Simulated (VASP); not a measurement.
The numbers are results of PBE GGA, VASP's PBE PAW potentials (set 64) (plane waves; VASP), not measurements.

The input files of a VASP run:

### KPOINTS
```
Automatic mesh
0
Gamma
1 1 1
0 0 0
```

**INCAR**
```
ALGO=Fast   ! Davidson, then RMM-DIIS
ISMEAR=0   ! Gaussian
GGA=PE
LASPH=.True.   ! aspherical one-centre terms
NELECT=286.0
SYSTEM=Al36CN35
ISYM=0
SIGMA=0.05
ENCUT=400   ! plane-wave cut-off (eV)
EDIFFG=-0.03   ! ionic stop
EDIFF=1E-5
IBRION=2
NSW=60
ISIF=2   ! forces and stress, cell fixed
LCHARG=.False.
NELM=100   ! most electronic steps
NELMIN=4
PREC=Normal
LREAL=Auto
LWAVE=.True.
```

File POSCAR:
```
Al36CN35
1.0
  4.6932676572  -8.1289780179   0.0000000000
  4.6932676572   8.1289780179   0.0000000000
  0.0000000000   0.0000000000  10.0192026156
Al N C
36 35 1
direct
  0.2222220000   0.1111110000   0.2500000000
  0.1111110000   0.2222220000   0.0000000000
  0.2222220000   0.1111110000   0.7500000000
  0.1111110000   0.2222220000   0.5000000000
  0.2222220000   0.4444440000   0.2500000000
  0.1111110000   0.5555560000   0.0000000000
  0.2222220000   0.4444440000   0.7500000000
  0.1111110000   0.5555560000   0.5000000000
  0.2222220000   0.7777780000   0.2500000000
  0.1111110000   0.8888890000   0.0000000000
  0.2222220000   0.7777780000   0.7500000000
  0.1111110000   0.8888890000   0.5000000000
  0.5555560000   0.1111110000   0.2500000000
  0.4444440000   0.2222220000   0.0000000000
  0.5555560000   0.1111110000   0.7500000000
  0.4397360000   0.2203200000   0.5046710000
  0.5571840000   0.4460250000   0.2459610000
  0.4444440000   0.5555560000   0.0000000000
  0.5545470000   0.4373230000   0.7540680000
  0.4407960000   0.5484920000   0.4999970000
  0.5555560000   0.7777780000   0.2500000000
  0.4444440000   0.8888890000   0.0000000000
  0.5555560000   0.7777780000   0.7500000000
  0.4444440000   0.8888890000   0.5000000000
  0.8888890000   0.1111110000   0.2500000000
  0.7777780000   0.2222220000   0.0000000000
  0.8888890000   0.1111110000   0.7500000000
  0.7777780000   0.2222220000   0.5000000000
  0.8888890000   0.4444440000   0.2500000000
  0.7777780000   0.5555560000   0.0000000000
  0.8888890000   0.4444440000   0.7500000000
  0.7835620000   0.5578540000   0.5018050000
  0.8888890000   0.7777780000   0.2500000000
  0.7777780000   0.8888890000   0.0000000000
  0.8888890000   0.7777780000   0.7500000000
  0.7777780000   0.8888890000   0.5000000000
  0.2181450000   0.1084970000   0.4397360000
  0.1111110000   0.2222220000   0.1910000000
  0.2222220000   0.1111110000   0.9410000000
  0.1111110000   0.2222220000   0.6910000000
  0.2180910000   0.4423610000   0.4440060000
  0.1111110000   0.5555560000   0.1910000000
  0.2222220000   0.4444440000   0.9410000000
  0.1111110000   0.5555560000   0.6910000000
  0.2222220000   0.7777780000   0.4410000000
  0.1111110000   0.8888890000   0.1910000000
  0.2222220000   0.7777780000   0.9410000000
  0.1111110000   0.8888890000   0.6910000000
  0.5503230000   0.1083880000   0.4418630000
  0.4419780000   0.2201900000   0.1940990000
  0.5555560000   0.1111110000   0.9410000000
  0.4438190000   0.2175780000   0.6870580000
  0.4459620000   0.5541100000   0.1901380000
  0.5555560000   0.4444440000   0.9410000000
  0.4419650000   0.5537780000   0.6923320000
  0.5532580000   0.7743740000   0.4432600000
  0.4444440000   0.8888890000   0.1910000000
  0.5555560000   0.7777780000   0.9410000000
  0.4444440000   0.8888890000   0.6910000000
  0.8888890000   0.1111110000   0.4410000000
  0.7777780000   0.2222220000   0.1910000000
  0.8888890000   0.1111110000   0.9410000000
  0.7777780000   0.2222220000   0.6910000000
  0.8918290000   0.4506520000   0.4402910000
  0.7795740000   0.5530570000   0.1957860000
  0.8888890000   0.4444440000   0.9410000000
  0.7794750000   0.5604850000   0.6901360000
  0.8907480000   0.7819960000   0.4372180000
  0.7777780000   0.8888890000   0.1910000000
  0.8888890000   0.7777780000   0.9410000000
  0.7777780000   0.8888890000   0.6910000000
  0.5580910000   0.4449320000   0.4450700000
```

POTCAR, in this order: Al N C (PBE.64 set). Program: vasp_gam.

At this cut-off the stress carries a Pulay error, which pulls relaxed volumes low. The cell is charged, with a uniform compensating background. The supercell is sampled at Γ alone, which is coarse: total energies, pressure and levels can be off, energies of defects by several tenths of an eV.

**Question.** Estimate the energy per atom (σ→0).

**Answer.** 
```json
{
 "energy per atom (σ→0)": "-717.0 kJ/mol of atoms"
}
```

**OSZICAR**
```
...
RMM:   5    -0.535090803600E+03    0.95679E-05   -0.62793E-05   304   0.154E-02
  12 F= -.53509080E+03 E0= -.53505803E+03  d E =-.999107E-03
       N       E                     dE             d eps       ncg     rms          rms(c)
DAV:   1    -0.535090811723E+03    0.14450E-05   -0.14985E-02   392   0.313E-01    0.477E-02
RMM:   2    -0.535090841470E+03   -0.29747E-04   -0.25353E-04   360   0.357E-02    0.670E-02
RMM:   3    -0.535090811681E+03    0.29789E-04   -0.43521E-05   280   0.145E-02    0.180E-02
RMM:   4    -0.535090810235E+03    0.14456E-05   -0.10465E-05   218   0.679E-03
  13 F= -.53509081E+03 E0= -.53505820E+03  d E =-.100574E-02
```

The cell is a supercell with a defect, built from AlN (wurtzite): C_N, charge +1. The run is not spin-polarised, so no state with unpaired spins was tried.
